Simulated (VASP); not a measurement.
# Gd2SO2 (P-3m1) in VASP: a series of runs

Gd2SO2 is run at these levels: PBEsol+U; tasks: single point.

All numbers are computed with VASP 6.6.1; they aren't measurements. Logs are shortened: lines on timing, memory, paths and dates and some standing lists are left out, and cuts for length are marked.

## (1) The cell of the first run

The structure is trigonal, space group P-3m1 (No. 164). Conventional cell: a = 3.874 Å, b = 3.874 Å, c = 6.598 Å, α = 90.00°, β = 90.00°, γ = 120.00°. Gd (site symmetry 3m) has 4 O at 2.31 Å and 3 S at 2.90 Å within 3.1 Å. O (site symmetry 3m) has 4 Gd at 2.31 Å and 3 O at 2.82 Å within 3.1 Å. S (site symmetry -3m) has 6 Gd at 2.90 Å and 6 O at 3.31 Å and 6 S at 3.87 Å within 3.9 Å.

## (2) Single point, PBEsol+U, collinear spin, ferromagnetic start

Input file INCAR:

```
SYSTEM = Gd2SO2
PREC = Accurate ; ENCUT = 520
EDIFF = 1E-6 ; ISMEAR = 0
SIGMA = 0.05 ; LREAL = .FALSE.
LASPH = .TRUE. ; NELM = 150
ALGO = Normal ; ISIF = 2
LWAVE = .FALSE. ; LCHARG = .FALSE.
ISPIN = 2 ; MAGMOM = 7 7 0 0 0
LORBIT = 11 ; LMAXMIX = 6
LDAU = .TRUE. ; LDAUTYPE = 2
LDAUL = 3 -1 -1 ; LDAUU = 5 0 0
LDAUJ = 0 0 0 ; LDAUPRINT = 1
GGA = PS ; NBANDS = 39
```

Input file KPOINTS:

```
regular mesh
0
G
  6 6 3
  0 0 0
```

Input file POSCAR:

```
Gd2SO2
1.0
    3.8735225400      0.0000000000      0.0000000000
   -1.9367612700      3.3545689200      0.0000000000
    0.0000000000      0.0000000000      6.5975458700
Gd O S
2 2 1
Direct
    0.3333333333      0.6666666667      0.2800000000
    0.6666666667      0.3333333333      0.7200000000
    0.3333333333      0.6666666667      0.6300000000
    0.6666666667      0.3333333333      0.3700000000
    0.0000000000      0.0000000000      0.0000000000
```

Potentials or basis: VASP PAW PBE potentials, release 64 (Gd, O, S).

Started as:

```sh
$ cat potpaw_PBE.64/Gd/POTCAR potpaw_PBE.64/O/POTCAR potpaw_PBE.64/S/POTCAR > POTCAR
$ mpirun -np 1 vasp_std > vasp.out
```

OUTCAR:

```text
SYSTEM = Gd2SO2
   PREC = Accurate
   ENCUT = 520
   EDIFF = 1E-6
   ISMEAR = 0
   LREAL = .FALSE.
   LASPH = .TRUE.
   NELM = 150
   ISIF = 2
   ISPIN = 2
   LORBIT = 11
   GGA = PS

 ion  position               nearest neighbor table
   1  0.333  0.667  0.280-   3 2.31   4 2.31   4 2.31   4 2.31   5 2.90   5 2.90   5 2.90
   2  0.667  0.333  0.720-   4 2.31   3 2.31   3 2.31   3 2.31   5 2.90   5 2.90   5 2.90
   3  0.333  0.667  0.630-   1 2.31   2 2.31   2 2.31   2 2.31
   4  0.667  0.333  0.370-   2 2.31   1 2.31   1 2.31   1 2.31
   5  0.000  0.000  0.000-   1 2.90   2 2.90   2 2.90   1 2.90   2 2.90   1 2.90

  LATTYP: Found a hexagonal cell.
 ALAT       =     3.8735225400
 C/A-ratio  =     1.7032418947

  Lattice vectors:

 A1 = (   3.8735225400,   0.0000000000,   0.0000000000)
 A2 = (  -1.9367612700,   3.3545689200,   0.0000000000)
 A3 = (   0.0000000000,   0.0000000000,   6.5975458700)

Analysis of symmetry for initial positions (statically):
=====================================================================
 Subroutine PRICEL returns:
 Original cell was already a primitive cell.

 Routine SETGRP: Setting up the symmetry group for a
 hexagonal supercell.

 Subroutine GETGRP returns: Found 12 space group operations
 (whereof 12 operations were pure point group operations)
 out of a pool of 24 trial point group operations.

The static configuration has the point symmetry D_3d.

Analysis of symmetry for dynamics (positions and initial velocities):
=====================================================================
 Subroutine PRICEL returns:
 Original cell was already a primitive cell.

 Routine SETGRP: Setting up the symmetry group for a
 hexagonal supercell.

 Subroutine GETGRP returns: Found 12 space group operations
 (whereof 12 operations were pure point group operations)
 out of a pool of 24 trial point group operations.

The dynamic configuration has the point symmetry D_3d.

Analysis of structural, dynamic, and magnetic symmetry:
=====================================================================
 Subroutine PRICEL returns:
 Original cell was already a primitive cell.

 Routine SETGRP: Setting up the symmetry group for a
 hexagonal supercell.

 Subroutine GETGRP returns: Found 12 space group operations
 (whereof 12 operations were pure point group operations)
 out of a pool of 24 trial point group operations.

The overall configuration has the point symmetry D_3d.

 Subroutine INISYM returns: Found 12 space group operations
 (whereof 12 operations are pure point group operations),
 and found     1 'primitive' translations

----------------------------------------------------------------------------------------

                                     Primitive cell

  volume of cell :      85.7285

  direct lattice vectors                    reciprocal lattice vectors
     3.873522540  0.000000000  0.000000000     0.258162948  0.149050448  0.000000000
[... 162 lines left out ...]
  o =  0.9919  v =  0.0000  0.9113  0.0000 -0.0000  0.4117  0.0000  0.0000  0.0000  0.0000  0.0000  0.0000  0.0000  0.0000  0.0000      0.0000  0.0000  0.0000  0.0000  0.0000  0.0000  0.0000  0.0000  0.0000  0.0000  0.0000  0.0000  0.0000  0.0000
  o =  0.9923  v =  0.0000  0.0000  0.0000 -0.0000 -0.0000 -0.0000 -1.0000  0.0000  0.0000  0.0000  0.0000  0.0000  0.0000  0.0000      0.0000  0.0000  0.0000  0.0000  0.0000  0.0000  0.0000  0.0000  0.0000  0.0000  0.0000  0.0000  0.0000  0.0000
  o =  0.9926  v = -0.0000 -0.0000  0.9113  0.0000  0.0000 -0.4117  0.0000  0.0000  0.0000  0.0000  0.0000  0.0000  0.0000  0.0000      0.0000  0.0000  0.0000  0.0000  0.0000  0.0000  0.0000  0.0000  0.0000  0.0000  0.0000  0.0000  0.0000  0.0000
  o =  0.9926  v = -0.0000 -0.4117 -0.0000  0.0000  0.9113  0.0000 -0.0000  0.0000  0.0000  0.0000  0.0000  0.0000  0.0000  0.0000      0.0000  0.0000  0.0000  0.0000  0.0000  0.0000  0.0000  0.0000  0.0000  0.0000  0.0000  0.0000  0.0000  0.0000
  o =  0.9958  v = -0.6062  0.0000  0.0000 -0.7953 -0.0000  0.0000  0.0000  0.0000  0.0000  0.0000  0.0000  0.0000  0.0000  0.0000      0.0000  0.0000  0.0000  0.0000  0.0000  0.0000  0.0000  0.0000  0.0000  0.0000  0.0000  0.0000  0.0000  0.0000

atom =   2  type =  1  l = 3

 onsite density matrix

spin component  1

  0.9933 -0.0000 -0.0000  0.0019 -0.0000 -0.0000 -0.0000
 -0.0000  0.9921  0.0000 -0.0000 -0.0003 -0.0000  0.0000
 -0.0000  0.0000  0.9925 -0.0000  0.0000 -0.0003  0.0000
  0.0019 -0.0000 -0.0000  0.9943  0.0000 -0.0000  0.0000
 -0.0000 -0.0003  0.0000  0.0000  0.9925  0.0000 -0.0000
 -0.0000 -0.0000 -0.0003 -0.0000  0.0000  0.9921  0.0000
 -0.0000  0.0000  0.0000  0.0000 -0.0000  0.0000  0.9923

spin component  2

  0.0114 -0.0000 -0.0000  0.0053  0.0000 -0.0000  0.0000
 -0.0000  0.0068  0.0000 -0.0000 -0.0006 -0.0000  0.0000
 -0.0000  0.0000  0.0071 -0.0000  0.0000 -0.0006 -0.0000
  0.0053 -0.0000 -0.0000  0.0121 -0.0000 -0.0000  0.0000
  0.0000 -0.0006  0.0000 -0.0000  0.0071  0.0000 -0.0000
 -0.0000 -0.0000 -0.0006 -0.0000  0.0000  0.0068 -0.0000
  0.0000  0.0000 -0.0000  0.0000 -0.0000 -0.0000  0.0058

 occupancies and eigenvectors

  o =  0.0058  v =  0.0000  0.0000  0.0000  0.0000  0.0000  0.0000  0.0000 -0.0000  0.0000  0.0000 -0.0000  0.0000  0.0000  1.0000      0.0000  0.0000  0.0000  0.0000  0.0000  0.0000  0.0000  0.0000  0.0000  0.0000  0.0000  0.0000  0.0000  0.0000
  o =  0.0064  v =  0.0000  0.0000  0.0000  0.0000  0.0000  0.0000  0.0000  0.0000 -0.0000 -0.6062 -0.0000 -0.0000 -0.7953  0.0000      0.0000  0.0000  0.0000  0.0000  0.0000  0.0000  0.0000  0.0000  0.0000  0.0000  0.0000  0.0000  0.0000  0.0000
  o =  0.0064  v =  0.0000  0.0000  0.0000  0.0000  0.0000  0.0000  0.0000  0.0000  0.7953 -0.0000 -0.0000  0.6062 -0.0000 -0.0000      0.0000  0.0000  0.0000  0.0000  0.0000  0.0000  0.0000  0.0000  0.0000  0.0000  0.0000  0.0000  0.0000  0.0000
  o =  0.0064  v =  0.0000  0.0000  0.0000  0.0000  0.0000  0.0000  0.0000  0.7297 -0.0000  0.0000 -0.6838 -0.0000  0.0000  0.0000      0.0000  0.0000  0.0000  0.0000  0.0000  0.0000  0.0000  0.0000  0.0000  0.0000  0.0000  0.0000  0.0000  0.0000
  o =  0.0076  v =  0.0000  0.0000  0.0000  0.0000  0.0000  0.0000  0.0000  0.0000  0.0000 -0.7953 -0.0000 -0.0000  0.6062  0.0000      0.0000  0.0000  0.0000  0.0000  0.0000  0.0000  0.0000  0.0000  0.0000  0.0000  0.0000  0.0000  0.0000  0.0000
  o =  0.0076  v =  0.0000  0.0000  0.0000  0.0000  0.0000  0.0000  0.0000 -0.0000  0.6062  0.0000  0.0000 -0.7953 -0.0000  0.0000      0.0000  0.0000  0.0000  0.0000  0.0000  0.0000  0.0000  0.0000  0.0000  0.0000  0.0000  0.0000  0.0000  0.0000
  o =  0.0170  v =  0.0000  0.0000  0.0000  0.0000  0.0000  0.0000  0.0000 -0.6838 -0.0000  0.0000 -0.7297 -0.0000  0.0000 -0.0000      0.0000  0.0000  0.0000  0.0000  0.0000  0.0000  0.0000  0.0000  0.0000  0.0000  0.0000  0.0000  0.0000  0.0000
  o =  0.9918  v =  0.7953  0.0000 -0.0000 -0.6062  0.0000 -0.0000  0.0000  0.0000  0.0000  0.0000  0.0000  0.0000  0.0000  0.0000      0.0000  0.0000  0.0000  0.0000  0.0000  0.0000  0.0000  0.0000  0.0000  0.0000  0.0000  0.0000  0.0000  0.0000
  o =  0.9919  v =  0.0000 -0.0000  0.4117 -0.0000 -0.0000  0.9113 -0.0000  0.0000  0.0000  0.0000  0.0000  0.0000  0.0000  0.0000      0.0000  0.0000  0.0000  0.0000  0.0000  0.0000  0.0000  0.0000  0.0000  0.0000  0.0000  0.0000  0.0000  0.0000
  o =  0.9919  v =  0.0000  0.9113  0.0000 -0.0000  0.4117  0.0000  0.0000  0.0000  0.0000  0.0000  0.0000  0.0000  0.0000  0.0000      0.0000  0.0000  0.0000  0.0000  0.0000  0.0000  0.0000  0.0000  0.0000  0.0000  0.0000  0.0000  0.0000  0.0000
  o =  0.9923  v =  0.0000  0.0000  0.0000 -0.0000 -0.0000 -0.0000 -1.0000  0.0000  0.0000  0.0000  0.0000  0.0000  0.0000  0.0000      0.0000  0.0000  0.0000  0.0000  0.0000  0.0000  0.0000  0.0000  0.0000  0.0000  0.0000  0.0000  0.0000  0.0000
  o =  0.9926  v = -0.0000 -0.0000  0.9113  0.0000  0.0000 -0.4117  0.0000  0.0000  0.0000  0.0000  0.0000  0.0000  0.0000  0.0000      0.0000  0.0000  0.0000  0.0000  0.0000  0.0000  0.0000  0.0000  0.0000  0.0000  0.0000  0.0000  0.0000  0.0000
  o =  0.9926  v =  0.0000 -0.4117 -0.0000 -0.0000  0.9113  0.0000 -0.0000  0.0000  0.0000  0.0000  0.0000  0.0000  0.0000  0.0000      0.0000  0.0000  0.0000  0.0000  0.0000  0.0000  0.0000  0.0000  0.0000  0.0000  0.0000  0.0000  0.0000  0.0000
  o =  0.9958  v = -0.6062 -0.0000  0.0000 -0.7953  0.0000  0.0000  0.0000  0.0000  0.0000  0.0000  0.0000  0.0000  0.0000  0.0000      0.0000  0.0000  0.0000  0.0000  0.0000  0.0000  0.0000  0.0000  0.0000  0.0000  0.0000  0.0000  0.0000  0.0000

 number of electron      53.9999984 magnetization      13.9999990

 Free energy of the ion-electron system (eV)
  ---------------------------------------------------
  ext. energy  EPLUGINS =         0.00000000
  ---------------------------------------------------
  free energy    TOTEN  =       -54.27266504 eV

  energy without entropy =      -54.27266504  energy(sigma->0) =      -54.27266504

 E-fermi :   2.9669     XC(G=0): -10.9322

 val. band max:        2.7575457233   @ k =   0.0000   0.0000   0.3333
 cond. band min:       5.5147105325   @ k =   0.3333   0.3333   0.0000
 fundamental gap:      2.7571648092
 Fermi energy:         2.9669426030

 spin component 1

 k-point     1 :       0.0000    0.0000    0.0000
  band No.  band energies     occupation
      1     -40.4943      1.00000
      2     -40.4561      1.00000
      3     -18.5442      1.00000
      4     -17.8098      1.00000
      5     -17.8098      1.00000
      6     -17.7296      1.00000
[... 703 lines left out ...]
     38       8.3663      0.00000
     39       9.1652      0.00000
 Fermi energy:         2.9669426030

 spin component 2

 k-point     1 :       0.0000    0.0000    0.0000
  band No.  band energies     occupation
      1     -37.3887      1.00000
      2     -37.3358      1.00000
      3     -16.8591      1.00000
      4     -15.6283      1.00000
      5     -15.6283      1.00000
      6     -15.5412      1.00000
[... 703 lines left out ...]
     38       9.1761      0.00000
     39      10.0273      0.00000

------------------------ aborting loop because EDIFF is reached ----------------------------------------

  FORCE on cell =-STRESS in cart. coord.  units (eV):
  Direction    XX          YY          ZZ          XY          YZ          ZX
  --------------------------------------------------------------------------------------
  -------------------------------------------------------------------------------------
  Total       -1.6815658     -1.6815658     -0.7893505      0.0000000      0.0000000     -0.0000000
  in kB      -31.4267313    -31.4267312    -14.7521479      0.0000000      0.0000000     -0.0000000
  external PRESSURE =     -25.8685368 kB  Pullay stress =       0.0000000 kB

 VOLUME and BASIS-vectors are now :
 -----------------------------------------------------------------------------
  energy-cutoff  :      520.00
  volume of cell :       85.73
      direct lattice vectors                 reciprocal lattice vectors
     3.873522540  0.000000000  0.000000000     0.258162948  0.149050448  0.000000000
    -1.936761270  3.354568920  0.000000000     0.000000000  0.298100896  0.000000000
     0.000000000  0.000000000  6.597545870     0.000000000  0.000000000  0.151571512

 POSITION                                       TOTAL-FORCE (eV/Angst)
 -----------------------------------------------------------------------------------
     -0.00000      2.23638      1.84731        -0.000000     -0.000000      0.187068
      1.93676      1.11819      4.75023        -0.000000      0.000000     -0.187068
     -0.00000      2.23638      4.15645         0.000000      0.000000      0.015788
      1.93676      1.11819      2.44109        -0.000000     -0.000000     -0.015788
      0.00000      0.00000      0.00000         0.000000      0.000000      0.000000
 -----------------------------------------------------------------------------------
    total drift:                               -0.000000      0.000000      0.000000

  FREE ENERGIE OF THE ION-ELECTRON SYSTEM (eV)
  ---------------------------------------------------
  free  energy   TOTEN  =       -54.2726650398 eV

  energy  without entropy=      -54.2726650398  energy(sigma->0) =      -54.27266504

 total charge

# of ion       s       p       d       f       tot
--------------------------------------------------
    1        2.026   5.636   0.484   6.998  15.143
    2        2.026   5.636   0.484   6.998  15.143
    3        1.556   3.457   0.000   0.000   5.013
    4        1.556   3.457   0.000   0.000   5.013
    5        1.309   2.466   0.000   0.000   3.776
--------------------------------------------------
tot          8.472  20.652   0.967  13.996  44.087

 magnetization (x)

# of ion       s       p       d       f       tot
--------------------------------------------------
    1       -0.005  -0.078   0.041   6.887   6.845
    2       -0.005  -0.078   0.041   6.887   6.845
    3       -0.003  -0.031   0.000   0.000  -0.034
    4       -0.003  -0.031   0.000   0.000  -0.034
    5       -0.003  -0.024   0.000   0.000  -0.027
--------------------------------------------------
tot         -0.019  -0.242   0.083  13.774  13.596
```

Run time: 7 min. Hardware: 1 thread of Intel Xeon 6975P-C, shared host; peak memory 0.3 GiB.

Results:

```
Free energy                                           : -54.2727 eV
Pressure                                              : -2.6 GPa
Largest force                                         : 0.187 eV/Å
Band gap on the k mesh                                : 2.76 eV (least direct gap 3.10 eV)
Net moment                                            : 14.00 μB per cell
Site moments                                          : Gd +6.84; O -0.03; S -0.03 μB
Valence electrons inside the program's atomic spheres : Gd 15.14; O 5.01; S 3.78
```

Forces on the atoms (eV/Å):
```
Gd   0.000  0.000  0.187
Gd   0.000  0.000 -0.187
O    0.000  0.000  0.016
O    0.000  0.000 -0.016
S    0.000  0.000  0.000
```

Eigenvalues of the final occupation matrices:
```
    site  spin  trace                         eigenvalues
site 1 f     1   6.95  0.99 0.99 0.99 0.99 0.99 0.99 1.00
site 1 f     2   0.06  0.01 0.01 0.01 0.01 0.01 0.01 0.02
site 2 f     1   6.95  0.99 0.99 0.99 0.99 0.99 0.99 1.00
site 2 f     2   0.06  0.01 0.01 0.01 0.01 0.01 0.01 0.02
```

Caveat: the PAW data sets were made with another functional, which shifts forces and pressure a little; spin-orbit coupling is left out, which moves the levels of the heavy elements. The state reached can hang on the start; a lower one may exist.

(Part 1 of 2 ends here.)
